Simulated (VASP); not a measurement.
# CuI (Marshite): the band gap up a ladder of functionals, part 3 of 8

How does the gap of CuI (Marshite) depend on the functional? LASPH is on for some levels and off for others; the table marks which. The start is a cell from a database of measured crystal structures.

VASP 6.6.1, plane waves and PAW; the level of theory is named at each step.

Still holding for the runs below: Spin-orbit coupling is off here; it can split and shift levels that hold much weight on I by tenths of an eV or more.

So far, least gap on mesh and path (eV): step 2 (bands, level LDA, k 4×4×4) 0.978; step 3 (bands, level PBE, k 4×4×4) 1.14; step 4 (bands, level r2SCAN, k 4×4×4) 1.61.

The database entry behind the starting cell differs from later determinations by our own check (about 0.15 % long (mineral sample)), so it need not match the best structure at ambient conditions.

### Step 5. Bands with TB-mBJ, k 4×4×4

This step: TB-mBJ; plane waves and PAW (Cu, I) (VASP 6.6.1).

TB-mBJ is a local potential fitted to gaps: it costs far less than a hybrid but gives no energy.

Input file INCAR:

```
SYSTEM = CuI
PREC = Accurate
ENCUT = 400
EDIFF = 1E-06
NELM = 150
ISMEAR = 0
SIGMA = 0.02
LREAL = .FALSE.
ALGO = Normal
METAGGA = MBJ
LASPH = .TRUE.
NBANDS = 21
LORBIT = 11
LWAVE = .FALSE.
LCHARG = .FALSE.
KPAR = 4
```

Input file POSCAR:

```
CuI
1.0
    0.0000000000      3.0315000000      3.0315000000
    3.0315000000      0.0000000000      3.0315000000
    3.0315000000      3.0315000000      0.0000000000
Cu I
1 1
Direct
    0.2500000000      0.2500000000      0.2500000000
    0.0000000000      0.0000000000      0.0000000000
```

Input file KPOINTS:

```
Automatic mesh
0
Gamma
4 4 4
0 0 0
```

Input file KPOINTS_OPT:

```
Line mode
16
Line-mode
Reciprocal
  0.00000000   0.00000000   0.00000000 GAMMA
  0.50000000   0.00000000   0.50000000 X

  0.50000000   0.00000000   0.50000000 X
  0.50000000   0.25000000   0.75000000 W

  0.50000000   0.25000000   0.75000000 W
  0.37500000   0.37500000   0.75000000 K

  0.37500000   0.37500000   0.75000000 K
  0.00000000   0.00000000   0.00000000 GAMMA

  0.00000000   0.00000000   0.00000000 GAMMA
  0.50000000   0.50000000   0.50000000 L

  0.50000000   0.50000000   0.50000000 L
  0.62500000   0.25000000   0.62500000 U

  0.62500000   0.25000000   0.62500000 U
  0.50000000   0.25000000   0.75000000 W

  0.50000000   0.25000000   0.75000000 W
  0.50000000   0.50000000   0.50000000 L

  0.50000000   0.50000000   0.50000000 L
  0.37500000   0.37500000   0.75000000 K

  0.62500000   0.25000000   0.62500000 U
  0.50000000   0.00000000   0.50000000 X
```

Potentials, in the order of the species: Cu and I (PBE family, release 64).

Run with:

```console
$ mpirun -np 4 vasp_std
```

Numbers of over 12 decimals in the logs are rounded to 6 here.

Log:

```text
[... set-up lines as in an earlier step ...]
 entering main loop
       N       E                     dE             d eps       ncg     rms          rms(c)
DAV:   1     0.527103584256E+03    0.52710E+03   -0.60264E+03   336   0.737E+02
DAV:   2     0.437491068981E+03   -0.89613E+02   -0.79488E+02   356   0.180E+02
DAV:   3     0.430345361223E+03   -0.71457E+01   -0.69825E+01   412   0.549E+01
DAV:   4     0.430189059138E+03   -0.15630E+00   -0.15606E+00   396   0.715E+00
[...]
DAV:  57     0.433303275930E+03    0.30177E-05   -0.15650E-11   213   0.354E-05    0.436E-05
DAV:  58     0.433303278835E+03    0.29049E-05   -0.16570E-11   213   0.333E-05    0.340E-05
DAV:  59     0.433303278877E+03    0.42131E-07   -0.14039E-12   213   0.168E-05
   1 F= 0.43330328E+03 E0= 0.43330328E+03  d E =-.154447E-12
 Start KPOINTS_OPT (optional k-point list driver)
k-point batch [1-8\160]
       N       E                     dE             ncg
DAV:   1     0.115377816708E+04    0.22984E+03      346
DAV:   2     0.334857434447E+03   -0.81892E+03      366
DAV:   3     0.267417574692E+03   -0.67440E+02      376
DAV:   4     0.265732209271E+03   -0.16854E+01      411
DAV:   5     0.265677508554E+03   -0.54701E-01      417
DAV:   6     0.265674780222E+03   -0.27283E-02      443
DAV:   7     0.265674621933E+03   -0.15829E-03      457
DAV:   8     0.265674615346E+03   -0.65873E-05      339
DAV:   9     0.265674615028E+03   -0.31822E-06      278
[...]
k-point batch [153-160\160]
       N       E                     dE             ncg
DAV:   1     0.102089387587E+04   -0.35108E+04      341
DAV:   2     0.264786324094E+03   -0.75611E+03      354
DAV:   3     0.200582386585E+03   -0.64204E+02      446
DAV:   4     0.199335654149E+03   -0.12467E+01      422
DAV:   5     0.199298645382E+03   -0.37009E-01      457
DAV:   6     0.199296847920E+03   -0.17975E-02      449
DAV:   7     0.199296789304E+03   -0.58617E-04      458
DAV:   8     0.199296789159E+03   -0.14499E-06      307
```

Elapsed: 24 s, on 4 MPI ranks of Intel Xeon 6975P-C (Granite Rapids), shared host; peak memory 0.64 GiB.

Parts of OUTCAR (step 5):

```text
  Total      -63.6405975    -63.6405975    -63.6405975      0.0000000      0.0000000     -0.0000000
  in kB    -1829.9621931  -1829.9621931  -1829.9621931      0.0000000      0.0000000     -0.0000000
  external PRESSURE =   -1829.9621931 kB  Pullay stress =       0.0000000 kB

 POSITION                                       TOTAL-FORCE (eV/Angst)
 -----------------------------------------------------------------------------------
      1.51575      1.51575      1.51575        -0.000000     -0.000000     -0.000000
      0.00000      0.00000      0.00000         0.000000      0.000000      0.000000
 -----------------------------------------------------------------------------------
    total drift:                               -0.000675     -0.000675     -0.000675

  FREE ENERGIE OF THE ION-ELECTRON SYSTEM (eV)
  ---------------------------------------------------
  free  energy   TOTEN  =       433.3032788772 eV

  energy  without entropy=      433.3032788772  energy(sigma->0) =      433.30327888

[... 2 parts as in an earlier step ...]

[... 1 further part left out ...]
[key lines of the parts left out:]
E-fermi :   5.2128
```

This functional is a potential without an energy, so its energies, forces and stress mean nothing and are not read.

Electronic bands along the path, in eV, zero at the valence-band top; v1 is the highest filled band, c1 the lowest empty one:

```
          point     v4     v3     v2     v1    c1    c2    c3     c4
              Γ  -1.47   0.00   0.00   0.00  2.20  5.30  5.30   5.31
0.53 of the way  -1.42  -0.82  -0.77  -0.77  3.76  4.04  7.34   7.35
              X  -1.38  -1.38  -1.21  -1.21  3.23  3.46  9.86  10.39
0.53 of the way  -1.52  -1.38  -1.24  -1.03  3.93  4.11  8.05   8.17
              W  -1.54  -1.38  -1.27  -0.96  4.95  5.03  6.58   6.69
0.47 of the way  -1.49  -1.36  -1.24  -0.96  4.22  5.07  7.02   7.39
              K  -1.45  -1.36  -1.16  -0.99  3.64  5.05  7.89   8.11
0.53 of the way  -1.45  -0.97  -0.77  -0.26  3.79  5.34  5.97   6.01
              Γ  -1.47   0.00   0.00   0.00  2.20  5.30  5.30   5.31
0.47 of the way  -1.48  -0.91  -0.27  -0.27  3.12  5.78  5.78   5.82
              L  -1.45  -1.43  -0.58  -0.58  2.95  5.71  5.71   8.13
0.47 of the way  -1.46  -1.38  -0.90  -0.72  3.75  5.26  6.42   7.65
              U  -1.45  -1.36  -1.16  -0.99  3.64  5.05  7.89   8.11
0.47 of the way  -1.48  -1.36  -1.23  -0.96  4.10  5.07  7.15   7.52
              W  -1.54  -1.38  -1.27  -0.96  4.95  5.03  6.58   6.69
0.47 of the way  -1.47  -1.36  -1.04  -0.81  4.23  5.03  6.57   7.74
              L  -1.45  -1.43  -0.58  -0.58  2.95  5.71  5.71   8.13
0.47 of the way  -1.46  -1.38  -0.90  -0.72  3.75  5.26  6.42   7.65
              K  -1.45  -1.36  -1.16  -0.99  3.64  5.05  7.89   8.11
      jump to U  -1.45  -1.36  -1.16  -0.99  3.64  5.05  7.89   8.11
0.53 of the way  -1.42  -1.40  -1.17  -1.15  3.38  3.83  8.98   9.37
              X  -1.38  -1.38  -1.21  -1.21  3.23  3.46  9.86  10.39
```

Of the projections kept (Cu, I), the largest for each band there, as a share of the weight inside these atoms' spheres; weight between the spheres isn't counted:

| point | v4 | v3 | v2 | v1 | c1 | c2 | c3 | c4 |
| --- | --- | --- | --- | --- | --- | --- | --- | --- |
| Γ | Cu 0.99 | Cu 0.75 | Cu 0.75 | Cu 0.75 | Cu 0.55 | Cu 0.55 | Cu 0.55 | Cu 0.55 |
| X | Cu 0.98 | Cu 1.00 | Cu 0.95 | Cu 0.95 | Cu 0.60 | Cu 0.67 | I 0.72 | I 0.55 |
| W | Cu 0.97 | Cu 1.00 | Cu 0.99 | Cu 0.95 | I 0.64 | Cu 0.52 | Cu 0.51 | I 0.62 |
| K | Cu 0.99 | Cu 0.98 | Cu 0.97 | Cu 0.92 | Cu 0.62 | I 0.55 | I 0.70 | I 0.66 |
| Γ | Cu 0.99 | Cu 0.75 | Cu 0.75 | Cu 0.75 | Cu 0.55 | Cu 0.55 | Cu 0.55 | Cu 0.55 |
| L | Cu 1.00 | Cu 0.99 | Cu 0.83 | Cu 0.83 | Cu 0.63 | Cu 0.50 | Cu 0.50 | I 0.73 |

The gap is 2.20 eV, direct at Γ. Against LDA that is +1.22 eV; this run took 3 times the core time.

### Step 6. Bands with BLYP, k 4×4×4

This step: BLYP; plane waves and PAW (Cu, I) (VASP 6.6.1).

BLYP comes from molecular chemistry and underbinds dense solids.

Input file INCAR:

```
SYSTEM = CuI
PREC = Accurate
ENCUT = 400
EDIFF = 1E-06
NELM = 100
ISMEAR = 0
SIGMA = 0.02
LREAL = .FALSE.
ALGO = Normal
GGA = B5
ALDAX = 1
AGGAX = 1
AGGAC = 1
ALDAC = 0
NBANDS = 21
LORBIT = 11
LWAVE = .FALSE.
LCHARG = .FALSE.
KPAR = 4
```

POSCAR is that of step 5.

KPOINTS is that of step 5.

KPOINTS_OPT is that of step 5.

Run with:

```console
$ mpirun -np 4 vasp_std
```

Log:

```text
[banner, memory and clock lines left out]
running    4 mpi-ranks, on    1 nodes
[...]
[... a notice as in an earlier step ...]

 LDA part: xc-table for (Slater(with rela. corr.)+VWN5), standard interpolation
 POSCAR, INCAR and KPOINTS ok, starting setup
[...]
entering main loop
       N       E                     dE             d eps       ncg     rms          rms(c)
DAV:   1     0.970679786106E+02    0.97068E+02   -0.60111E+03   336   0.741E+02
DAV:   2     0.308872281702E+01   -0.93979E+02   -0.82934E+02   356   0.186E+02
DAV:   3    -0.456378897513E+01   -0.76525E+01   -0.75145E+01   404   0.573E+01
DAV:   4    -0.476606712778E+01   -0.20228E+00   -0.20202E+00   409   0.842E+00
[...]
DAV:  10    -0.456522132560E+01   -0.97476E-04   -0.28562E-04   414   0.102E-01    0.162E-02
DAV:  11    -0.456522298157E+01   -0.16560E-05   -0.16418E-05   481   0.748E-02    0.638E-03
DAV:  12    -0.456522319801E+01   -0.21645E-06   -0.37171E-06   422   0.322E-02
   1 F= -.45652232E+01 E0= -.45652232E+01  d E =-.526699E-24
 Start KPOINTS_OPT (optional k-point list driver)
k-point batch [1-8\160]
       N       E                     dE             ncg
DAV:   1     0.108952349629E+04    0.16559E+03      341
DAV:   2     0.280409226106E+03   -0.80911E+03      356
DAV:   3     0.213414091536E+03   -0.66995E+02      381
DAV:   4     0.211454802469E+03   -0.19593E+01      409
DAV:   5     0.211366342187E+03   -0.88460E-01      491
DAV:   6     0.211363860893E+03   -0.24813E-02      454
DAV:   7     0.211363821505E+03   -0.39389E-04      499
DAV:   8     0.211363821305E+03   -0.19965E-06      294
[...]
k-point batch [153-160\160]
       N       E                     dE             ncg
DAV:   1     0.944280916586E+03   -0.35874E+04      341
DAV:   2     0.204381890704E+03   -0.73990E+03      361
DAV:   3     0.138429713621E+03   -0.65952E+02      448
DAV:   4     0.136860730280E+03   -0.15690E+01      409
DAV:   5     0.136787226944E+03   -0.73503E-01      507
DAV:   6     0.136785961818E+03   -0.12651E-02      415
DAV:   7     0.136785913365E+03   -0.48453E-04      513
DAV:   8     0.136785913184E+03   -0.18078E-06      345
```

Wall time 10 s (4 MPI ranks); peak memory 0.58 GiB.

OUTCAR, selected parts (step 6):

```text
  Total        1.2747652      1.2747652      1.2747652     -0.0000000      0.0000000      0.0000000
  in kB       36.6554089     36.6554089     36.6554089     -0.0000000      0.0000000      0.0000000
  external PRESSURE =      36.6554089 kB  Pullay stress =       0.0000000 kB

 POSITION                                       TOTAL-FORCE (eV/Angst)
 -----------------------------------------------------------------------------------
      1.51575      1.51575      1.51575        -0.000000      0.000000      0.000000
      0.00000      0.00000      0.00000         0.000000     -0.000000     -0.000000
 -----------------------------------------------------------------------------------
    total drift:                               -0.000002     -0.000002     -0.000002

  FREE ENERGIE OF THE ION-ELECTRON SYSTEM (eV)
  ---------------------------------------------------
  free  energy   TOTEN  =        -4.5652231980 eV

  energy  without entropy=       -4.5652231980  energy(sigma->0) =       -4.56522320

[... 2 parts as in an earlier step ...]

[... 1 further part left out ...]
[key lines of the parts left out:]
E-fermi :   4.9403
```

At this level the cell is under a pressure of 3.7 GPa, so at these settings it is away from equilibrium.

The electronic bands at the labelled points (eV, zero at the valence-band top; v1 is the highest filled band, c1 the lowest empty one):

| point | v4 | v3 | v2 | v1 | c1 | c2 | c3 | c4 |
| --- | --- | --- | --- | --- | --- | --- | --- | --- |
| Γ | -1.88 | 0.00 | 0.00 | 0.00 | 1.21 | 4.97 | 4.97 | 4.97 |
| 0.53 of the way | -1.84 | -1.18 | -0.96 | -0.96 | 3.23 | 3.53 | 7.07 | 7.07 |
| X | -1.82 | -1.80 | -1.52 | -1.52 | 2.88 | 2.96 | 9.30 | 9.81 |
| 0.53 of the way | -1.90 | -1.80 | -1.59 | -1.36 | 3.63 | 3.64 | 7.76 | 7.84 |
| W | -1.91 | -1.80 | -1.64 | -1.28 | 4.49 | 4.81 | 6.13 | 6.53 |
| 0.47 of the way | -1.87 | -1.77 | -1.61 | -1.27 | 3.81 | 4.74 | 6.72 | 7.12 |
| K | -1.86 | -1.74 | -1.54 | -1.26 | 3.20 | 4.71 | 7.66 | 7.92 |
| 0.53 of the way | -1.86 | -1.30 | -0.99 | -0.34 | 3.03 | 5.02 | 5.63 | 5.75 |
| Γ | -1.88 | 0.00 | 0.00 | 0.00 | 1.21 | 4.97 | 4.97 | 4.97 |
| 0.47 of the way | -1.89 | -1.22 | -0.34 | -0.34 | 2.31 | 5.44 | 5.49 | 5.49 |
| L | -1.86 | -1.81 | -0.71 | -0.71 | 2.21 | 5.52 | 5.52 | 7.61 |
| 0.47 of the way | -1.87 | -1.77 | -1.19 | -0.91 | 3.13 | 5.01 | 6.24 | 7.33 |
| U | -1.86 | -1.74 | -1.54 | -1.26 | 3.20 | 4.71 | 7.66 | 7.92 |
| 0.47 of the way | -1.87 | -1.76 | -1.60 | -1.27 | 3.68 | 4.73 | 6.87 | 7.24 |
| W | -1.91 | -1.80 | -1.64 | -1.28 | 4.49 | 4.81 | 6.13 | 6.53 |
| 0.47 of the way | -1.87 | -1.75 | -1.36 | -1.04 | 3.63 | 4.81 | 6.29 | 7.64 |
| L | -1.86 | -1.81 | -0.71 | -0.71 | 2.21 | 5.52 | 5.52 | 7.61 |
| 0.47 of the way | -1.87 | -1.77 | -1.19 | -0.91 | 3.13 | 5.01 | 6.24 | 7.33 |
| K | -1.86 | -1.74 | -1.54 | -1.26 | 3.20 | 4.71 | 7.66 | 7.92 |
| jump to U | -1.86 | -1.74 | -1.54 | -1.26 | 3.20 | 4.71 | 7.66 | 7.92 |
| 0.53 of the way | -1.83 | -1.82 | -1.51 | -1.46 | 2.99 | 3.42 | 8.58 | 9.12 |
| X | -1.82 | -1.80 | -1.52 | -1.52 | 2.88 | 2.96 | 9.30 | 9.81 |

Of the projections kept (Cu, I), the largest for each band there, as a share of the weight inside these atoms' spheres; weight between the spheres isn't counted:

```csv
point,v4,v3,v2,v1,c1,c2,c3,c4
Γ,Cu 0.99,Cu 0.66,Cu 0.66,Cu 0.66,Cu 0.58,Cu 0.61,Cu 0.61,Cu 0.61
X,Cu 0.98,Cu 1.00,Cu 0.93,Cu 0.93,Cu 0.65,Cu 0.67,I 0.77,I 0.51
W,Cu 0.97,Cu 1.00,Cu 0.99,Cu 0.93,Cu 0.50,I 0.64,Cu 0.59,I 0.57
K,Cu 1.00,Cu 0.98,Cu 0.97,Cu 0.88,Cu 0.64,I 0.56,I 0.68,I 0.59
Γ,Cu 0.99,Cu 0.66,Cu 0.66,Cu 0.66,Cu 0.58,Cu 0.61,Cu 0.61,Cu 0.61
L,Cu 1.00,Cu 0.99,Cu 0.75,Cu 0.75,Cu 0.65,Cu 0.55,Cu 0.55,I 0.71
```

The gap is 1.21 eV, direct at Γ. Against LDA that is +0.23 eV; this run took 1.3 times the core time.

### Step 7. Starting orbitals for the hybrid with PBE, k 4×4×4

This step: PBE; plane waves and PAW (Cu, I) (VASP 6.6.1).

A hybrid converges badly from random orbitals, so a cheap semilocal run writes a WAVECAR on the same mesh first.

Input file INCAR:

```
SYSTEM = CuI
PREC = Accurate
ENCUT = 400
EDIFF = 1E-05
NELM = 100
ISMEAR = 0
SIGMA = 0.02
LREAL = .FALSE.
ALGO = Normal
GGA = PE
NBANDS = 15
LORBIT = 11
LWAVE = .TRUE.
LCHARG = .FALSE.
KPAR = 4
```

POSCAR is that of step 6.

KPOINTS is that of step 6.

Run with:

```console
$ mpirun -np 4 vasp_std
```

Log:

```text
[... set-up lines as in an earlier step ...]
 entering main loop
       N       E                     dE             d eps       ncg     rms          rms(c)
DAV:   1     0.874507150906E+02    0.87451E+02   -0.63532E+03   240   0.102E+03
DAV:   2    -0.690660728592E+00   -0.88141E+02   -0.81493E+02   254   0.219E+02
DAV:   3    -0.561035515057E+01   -0.49197E+01   -0.48391E+01   310   0.584E+01
DAV:   4    -0.573681019113E+01   -0.12646E+00   -0.12638E+00   332   0.879E+00
DAV:   5    -0.574246799676E+01   -0.56578E-02   -0.56576E-02   349   0.201E+00    0.498E+00
DAV:   6    -0.566483476995E+01    0.77633E-01   -0.27829E+00   275   0.454E+01    0.334E+00
DAV:   7    -0.552721889270E+01    0.13762E+00   -0.66210E-01   289   0.268E+01    0.164E+00
DAV:   8    -0.552919360162E+01   -0.19747E-02   -0.37735E-02   386   0.277E+00    0.423E-01
DAV:   9    -0.552700228947E+01    0.21913E-02   -0.92085E-03   310   0.287E+00    0.128E-01
DAV:  10    -0.552721222938E+01   -0.20994E-03   -0.67370E-04   268   0.164E-01    0.351E-02
DAV:  11    -0.552721857012E+01   -0.63407E-05   -0.15933E-04   317   0.350E-01    0.302E-02
DAV:  12    -0.552721656082E+01    0.20093E-05   -0.62421E-06   183   0.588E-02
   1 F= -.55272166E+01 E0= -.55272166E+01  d E =-.209155E-14
 writing wavefunctions
```

Elapsed: 1.8 s, on 4 MPI ranks; peak memory 0.54 GiB; 4.8 s of CPU time.

OUTCAR, selected parts (step 7):

```text
   k-points           NKPTS =      8   k-points in BZ     NKDIM =      8   number of bands    NBANDS=     15

   NELECT =      18.0000    total number of electrons

 E-fermi :   4.5463

 k-point     1 :       0.0000    0.0000    0.0000
  band No.  band energies     occupation
    ...
      5       2.5847      2.00000
      6       2.5847      2.00000
      7       4.4438      2.00000
      8       4.4438      2.00000
      9       4.4438      2.00000
     10       5.5813      0.00000
     11       9.3070      0.00000
     12       9.3070      0.00000
     13       9.3070      0.00000
     14      12.6184      0.00000
    ...

  Total        0.2670618      0.2670618      0.2670618     -0.0000000      0.0000000     -0.0000000
  in kB        7.6792640      7.6792640      7.6792640     -0.0000000      0.0000000     -0.0000000
  external PRESSURE =       7.6792640 kB  Pullay stress =       0.0000000 kB

 POSITION                                       TOTAL-FORCE (eV/Angst)
 -----------------------------------------------------------------------------------
      1.51575      1.51575      1.51575        -0.000000     -0.000000     -0.000000
      0.00000      0.00000      0.00000         0.000000      0.000000      0.000000
 -----------------------------------------------------------------------------------
    total drift:                                0.000004      0.000004      0.000005

  FREE ENERGIE OF THE ION-ELECTRON SYSTEM (eV)
  ---------------------------------------------------
  free  energy   TOTEN  =        -5.5272165608 eV

  energy  without entropy=       -5.5272165608  energy(sigma->0) =       -5.52721656

[... 8 parts as in an earlier step ...]

[... 8 further parts left out ...]
```

The gap is read on the k-mesh alone, so it is an upper bound where the band edges lie off the mesh, and a coarse mesh can show a gap where there is none.

A gap read on the k-mesh alone can miss the band edges.

This step gave:

```
bands                          : 15
free energy (TOTEN)            : -5.527 eV
Fermi energy                   : 4.546 eV
pressure                       : 0.7679 GPa
gap on the k-mesh              : 1.137 eV
least direct gap on the k-mesh : 1.137 eV
```

(Part 3 of 8 ends here.)

[Lines on the potential files, build, host, timing and source positions are cut from VASP's logs without a mark.]

[Logs are printed without paths, hosts, clocks, repeated set-up lines and the standing remarks that a program may print on its own settings, such as how far it seeks lower states.]

[Hosts, paths, dates, database ids (printed as entryN), source tags and the programs' standing remarks are cut or masked in the printed files.]

[A measured line is paired with the nearest computed mode of its activity, which favours agreement.]

[In band tables of VASP the shares of atoms and orbitals are scaled to a sum of 1 inside the atoms' spheres.]
